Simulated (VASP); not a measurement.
```
CELL_PARAMETERS angstrom
      3.84152     0.00000     0.00000
      0.00000     3.84152     0.00000
      0.00000     0.00000     3.84152
ATOMIC_POSITIONS crystal
  Ce 0.00000 0.00000 0.00000
  Hg 0.50000 0.50000 0.50000
```

The base run (VASP): PBE GGA, plane waves, VASP's PBE PAW potentials (set 64). Settings: 400 eV cut-off, 9×9×9 Γ-centred mesh, first-order Methfessel-Paxton smearing of 0.10 eV, potentials Ce Hg.

The run has a spin-polarised start.

One setting is varied; ΔE counts from the base run. The base run took about 80 core-seconds. The timings are rough (shared machines, no repeats); factors under 2 mean little.

| setting | cost over the base run | electronic steps | ΔE (meV/atom) |
|---|---|---|---|
| base run | reference | 18 | 0.0 |
| AMIX = 0.2, BMIX = 1.0, IMIX = 4 | within a factor of 2 | 20 | 0.0 |
| AMIX = 0.6, BMIX = 3.0, IMIX = 4 | within a factor of 2 | 23 | 0.0 |
| AMIX = 1.0, BMIX = 3.0, IMIX = 4 | within a factor of 2 | 20 | 0.0 |
| AMIX = 0.1, BMIX = 1.0, IMIX = 1 | about 2 times | 47 | 0.0 |
| AMIX = 0.05, BMIX = 1.0, IMIX = 1 | about 4 times | 85 | 0.0 |

Left out are runs that failed, have no time on record or changed the cell.

The structure comes from a computed database's CeHg entry (Pm-3m); how it stands against other phases isn't given here. The cell was not relaxed at this level.
